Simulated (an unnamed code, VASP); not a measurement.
# Cross-check of P (blue phosphorene bilayer, AB) between VASP and the unnamed code, part 2 of 2

Wanted: the spread between two codes on one cell, functional and k mesh. Of the first pair: The structure shown is the start of the unnamed-code relaxation below; VASP solves that cell, so the two are compared at the walk's first step.

VASP 6.6.1 and the unnamed code.

So far: The structure; the unnamed code: relaxation, PBE with D3(BJ); VASP: single point, PBE with D3(BJ), start cell, pair 1.

## (3) VASP: single point, PBE with D3(BJ), start cell, pair 1 (continued)

Level of this step: PBE with D3(BJ); plane waves and PAW (P) (VASP).

Numbers of over 12 decimals in the logs are rounded to 6 here.

From OUTCAR (step 3):

```text
ion  position               nearest neighbor table
   1  0.667  0.333  0.433-   2 2.26   2 2.26   2 2.26
   2  0.333  0.667  0.462-   1 2.26   1 2.26   1 2.26
   3  1.000  1.000  0.538-   4 2.26   4 2.26   4 2.26
   4  0.667  0.333  0.567-   3 2.26   3 2.26   3 2.26

  LATTYP: Found a hexagonal cell.
 ALAT       =     3.2800000000
 C/A-ratio  =    12.9207317073

 Subroutine GETGRP returns: Found 12 space group operations
 (whereof  6 operations were pure point group operations)

The static configuration has the point symmetry C_3v.
 The point group associated with its full space group is D_3d.

 Found     19 irreducible k-points:

   k-points           NKPTS =     19   k-points in BZ     NKDIM =     19   number of bands    NBANDS=     16

   dimension x,y,z NGX =    24 NGY =   24 NGZ =  280
   dimension x,y,z NGXF=    48 NGYF=   48 NGZF=  560

   ENCUT  =  400.0 eV  29.40 Ry    5.42 a.u.   5.35  5.35 69.11*2*pi/ulx,y,z

   NELECT =      20.0000    total number of electrons

 k-points in reciprocal lattice and weights: Automatic mesh
   0.00000000  0.00000000  0.00000000       0.007
   0.08333333 -0.00000000  0.00000000       0.042
   0.16666667  0.00000000  0.00000000       0.042
   0.25000000  0.00000000  0.00000000       0.042
   0.33333333 -0.00000000  0.00000000       0.042
   0.41666667  0.00000000  0.00000000       0.042
   0.50000000  0.00000000  0.00000000       0.021
   0.08333333  0.08333333  0.00000000       0.042
   0.16666667  0.08333333  0.00000000       0.083
[...]
0.33333333  0.25000000  0.00000000       0.083
   0.33333333  0.33333333  0.00000000       0.014

 dipolmoment           0.000000      0.000000      0.000000 electrons x Angstroem

 average (electrostatic) potential at core
       1 -92.0394       2 -92.0387       3 -92.0387       4 -92.0394

 E-fermi :  -2.7432

 k-point     1 :       0.0000    0.0000    0.0000
  band No.  band energies     occupation
    ...
      6      -4.0966      2.00000
      7      -4.0966      2.00000
      8      -4.0912      2.00000
      9      -4.0912      2.00000
     10      -3.3943      2.00000
     11      -0.1917      0.00000
     12      -0.1357      0.00000
     13      -0.1357      0.00000
     14      -0.0865      0.00000
     15      -0.0051      0.00000
    ...

 k-point     2 :       0.0833   -0.0000    0.0000
  band No.  band energies     occupation
    ...
      6      -4.9730      2.00000
      7      -4.9064      2.00000
      8      -4.3578      2.00000
      9      -4.3262      2.00000
     10      -3.3486      1.99999
     11      -0.4411      0.00000
     12      -0.3152      0.00000
     13       0.1753      0.00000
     14       0.3139      0.00000
     15       0.6677      0.00000
    ...

 k-point     3 :       0.1667    0.0000    0.0000
  band No.  band energies     occupation
    ...
      6      -6.5121      2.00000
      7      -4.9020      2.00000
      8      -4.8536      2.00000
      9      -4.7960      2.00000
     10      -3.3063      1.99997
     11      -1.0640      0.00000
     12      -0.9957      0.00000
     13       0.7843      0.00000
     14       0.9682      0.00000
     15       1.5978      0.00000
    ...

 Edisp (eV)   -1.06646

  Total      -0.77478    -0.77478    -0.26799     0.00000     0.00000     0.00000
  in kB      -3.14376    -3.14376    -1.08742     0.00000     0.00000     0.00000
  external pressure =       -2.46 kB  Pullay stress =        0.00 kB

  energy-cutoff  :      400.00
  volume of cell :      394.86
      direct lattice vectors                 reciprocal lattice vectors
     3.280000000  0.000000000  0.000000000     0.304878049  0.176021444  0.000000000
    -1.640000000  2.840563000  0.000000000     0.000000000  0.352042887  0.000000000
     0.000000000  0.000000000 42.380000000     0.000000000  0.000000000  0.023596036

 POSITION                                       TOTAL-FORCE (eV/Angst)
 -----------------------------------------------------------------------------------
      1.64000      0.94685     18.35000        -0.000000      0.000000      0.128486
      0.00000      1.89371     19.59000         0.000000      0.000000     -0.146334
      1.64000      2.84056     22.79000        -0.000000     -0.000000      0.146334
      1.64000      0.94685     24.03000         0.000000      0.000000     -0.128486
 -----------------------------------------------------------------------------------
    total drift:                                0.000000      0.000288     -0.000040

  FREE ENERGIE OF THE ION-ELECTRON SYSTEM (eV)
  ---------------------------------------------------
  free  energy   TOTEN  =       -22.4563832444 eV

  energy  without entropy=      -22.4563782268  energy(sigma->0) =      -22.45638074

 vacuum level on the upper side and lower side of the slab         2.199         2.199

 total charge
# of ion       s       p       d       tot
------------------------------------------
    1        1.096   1.354   0.000   2.451
    2        1.099   1.353   0.000   2.453
    3        1.099   1.353   0.000   2.453
    4        1.096   1.354   0.000   2.451
--------------------------------------------------
tot          4.391   5.416   0.000   9.807

[... 3 further parts left out ...]
```

## (4) Comparison

Known differences besides the potentials themselves: the unnamed code cuts the interaction across the vacuum, VASP repeats the sheet with a dipole correction (LDIPOL); the cutoff is 420 eV in the unnamed code and 400 eV in VASP. Total energies have different zeros and are not compared.

Forces (eV/Å; atoms numbered as in POSCAR):

```tsv
atom	unnamed code x, y, z	VASP x, y, z
P1	0.000, 0.000, 0.045	0.000, 0.000, 0.128
P2	0.000, 0.000, -0.061	0.000, 0.000, -0.146
P3	0.000, 0.000, 0.061	0.000, 0.000, 0.146
P4	0.000, 0.000, -0.045	0.000, 0.000, -0.128
```

The forces differ by 49 meV/Å r.m.s., which is 61.5 % of the r.m.s. force of 0.080 eV/Å (both taken over all components). Where the cell holds vacuum, a pressure given here is an average over it and none of the material.

## (5) the unnamed code: relaxation, PBE with D3(BJ)

This run makes the geometry at which the two programs are then compared.

The structure compared here is the end of the unnamed-code relaxation.

This is the run of step 2 again, met here at its other cell.

## (6) VASP: single point, PBE with D3(BJ), relaxed cell, pair 2

The same cell, functional, mesh and smearing now go to VASP, with its own data sets.

Contents of INCAR:

```
SYSTEM = P
PREC = Accurate
ENCUT = 400
EDIFF = 1E-06
NELM = 120
ISMEAR = -1
SIGMA = 0.05
LREAL = .FALSE.
ALGO = Normal
GGA = PE
IVDW = 12
NBANDS = 16
LORBIT = 11
LWAVE = .FALSE.
LCHARG = .FALSE.
ISIF = 2
LDIPOL = .TRUE.
IDIPOL = 3
DIPOL = 0.5 0.5 0.5
LVHAR = .TRUE.
LASPH = .TRUE.
GGA_COMPAT = .FALSE.
EFERMI = MIDGAP
NELMDL = -8
```

Contents of POSCAR:

```
P
1.0
    3.2574558870      0.0000000000      0.0000000000
   -1.6287279435      2.8210395498      0.0000000000
    0.0000000000      0.0000000000     42.3799999985
P
4
Direct
    0.6666666667      0.3333333333      0.4312770142
    0.3333333334      0.6666666666      0.4606016839
    0.0000000000      1.0000000000      0.5393983161
    0.6666666667      0.3333333333      0.5687229858
```

Contents of KPOINTS:

```
Automatic mesh
0
Gamma
12 12 1
0 0 0
```

The projector-augmented-wave data sets are P (PBE family, release 64).

Command:

```sh
$ mpirun -np 1 vasp_std
```

Log:

```text
[... set-up lines as in an earlier step ...]
 entering main loop
       N       E                     dE             d eps       ncg     rms          rms(c)
DAV:   1     0.134105578682E+03    0.13411E+03   -0.54006E+03   616   0.691E+02
DAV:   2    -0.649773799749E+01   -0.14060E+03   -0.12792E+03  1000   0.141E+02
DAV:   3    -0.213015661075E+02   -0.14804E+02   -0.14753E+02   840   0.590E+01
DAV:   4    -0.215877619905E+02   -0.28620E+00   -0.28568E+00   920   0.105E+01
[...]
DAV:  22    -0.214035098865E+02   -0.32750E-05   -0.35072E-08   520   0.734E-04    0.555E-04
DAV:  23    -0.214035124141E+02   -0.25276E-05   -0.63188E-08   544   0.593E-04    0.319E-04
DAV:  24    -0.214035131978E+02   -0.78362E-06   -0.88263E-09   496   0.266E-04
   1 F= -.22463577E+02 E0= -.22463577E+02  d E =-.101158E-05
```

Parts of OUTCAR (step 6):

```text
 Edisp (eV)   -1.06006

  Total      -0.17509    -0.17509    -0.22068     0.00000     0.00000     0.00000
  in kB      -0.72033    -0.72033    -0.90787     0.00000     0.00000     0.00000
  external pressure =       -0.78 kB  Pullay stress =        0.00 kB

 POSITION                                       TOTAL-FORCE (eV/Angst)
 -----------------------------------------------------------------------------------
      1.62873      0.94035     18.27752         0.000000      0.000000      0.085299
      0.00000      1.88069     19.52030        -0.000000     -0.000000     -0.084706
      0.00000      0.00000     22.85970         0.000000      0.000000      0.084706
      1.62873      0.94035     24.10248        -0.000000      0.000000     -0.085299
 -----------------------------------------------------------------------------------
    total drift:                               -0.000000      0.000000      0.000000

  FREE ENERGIE OF THE ION-ELECTRON SYSTEM (eV)
  ---------------------------------------------------
  free  energy   TOTEN  =       -22.4635771923 eV

  energy  without entropy=      -22.4635761807  energy(sigma->0) =      -22.46357669

[... 1 part as in an earlier step ...]

[... 2 further parts left out ...]
[key lines of the parts left out:]
E-fermi :  -2.7626
```

## (7) Side by side

Compared:

```tsv
quantity	unnamed code	VASP	difference
gap on the k mesh (eV)	1.213	1.254	-0.041
```

Forces (eV/Å; atoms numbered as in POSCAR):

```tsv
atom	unnamed code x, y, z	VASP x, y, z
P1	0.000, 0.000, -0.002	0.000, 0.000, 0.085
P2	0.000, 0.000, 0.004	0.000, 0.000, -0.085
P3	0.000, 0.000, -0.004	0.000, 0.000, 0.085
P4	0.000, 0.000, 0.002	0.000, 0.000, -0.085
```

The forces differ by 51 meV/Å r.m.s., where the r.m.s. force is 0.002 eV/Å in the unnamed code and 0.049 eV/Å in VASP: the atoms lie near their places of rest in the unnamed code, so a percentage would say little (all taken over all components). A gap on the mesh is an upper bound, since the band edges may lie between its points. Where the cell holds vacuum, a pressure given here is an average over it and none of the material.

## (8) What came out

```yaml
r_m_s_force_difference_single_point_pbe_with_d3_bj_start_cell_pair_1: 49 meV/Å
r_m_s_force_difference_single_point_pbe_with_d3_bj_relaxed_cell_pair_2: 51 meV/Å
difference_in_gap_on_the_k_mesh_single_point_pbe_with_d3_bj_relaxed_cell_pair_2: -0.041 eV
```

What this shows: The r.m.s. force difference is 51 meV/Å (single point, PBE with D3(BJ), relaxed cell, pair 2), beyond the 12 meV/Å picked in this series as the mark of a large difference. What causes the difference of the single point, PBE with D3(BJ), start cell, pair 1 pair stays open here. What causes the difference of the single point, PBE with D3(BJ), relaxed cell, pair 2 pair stays open here. How closely two codes agree says nothing of how well the functional describes the real material.

[Lines on the potential files, build, host, timing and source positions are cut from VASP's logs without a mark.]

[Logs are printed without paths, hosts, clocks, repeated set-up lines and the standing remarks that a program may print on its own settings, such as how far it seeks lower states.]

[Hosts, paths, dates, database ids (printed as entryN), source tags and the programs' standing remarks are cut or masked in the printed files.]

[VASP runs that did not converge can be left out without a line of their own.]
